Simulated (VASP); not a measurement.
Cr(100), strained in VASP. The cell holds 10 atoms: 10 Cr. Its edges and angles: a = 3.905 Å, b = 3.905 Å, c = 23.957 Å, α = 90.0°, β = 90.0°, γ = 90.0°. Vacuum lies along c. The calculation used PBEsol, spin-polarised from a ferromagnetic start; plane waves and PAW (Cr) (and 1 further level or step) in VASP 6.6.1, with PAW datasets (Cr), PAW release PBE 64, 10×10×1 k-mesh, ENCUT 300 eV, ISMEAR -1, SIGMA 0.1 eV in one of its runs. The work function of the clean slab is 3.88 eV and the polarisability per area of the slab or monolayer is 0.766 Å. The work function is 3.88 eV at both faces. The atom that ends on top (Cr) moved inwards by 0.21 Å, counted from the mean of all atoms. The run is spin-polarised, with a total moment of 6.63 μB a cell. Values taken over the cell's volume include its vacuum. The cell in the plane was kept as given and was not relaxed here.

Wall times in the study that this comes from, which may hold more runs than are used here (VASP, PBEsol, spin-polarised, Cr, 10 atoms, k-mesh 10×10×1, cutoff 300 eV), all on 4 MPI ranks of AMD EPYC 9R45 (Zen 5), shared host:

| run | runs | wall time |
| --- | --- | --- |
| relaxation of atoms | 1 | 6.3 min |
| SCF, bands and DOS | 1 | 3.8 min |
| SCF | 2 | 2.7 min each |

[Hosts, paths, dates, database ids (printed as entryN), source tags and the programs' standing remarks are cut or masked in the printed files.]

[Runs that stopped without an error message from VASP are left out.]

[In band tables of VASP the shares of atoms and orbitals are scaled to a sum of 1 inside the atoms' spheres.]
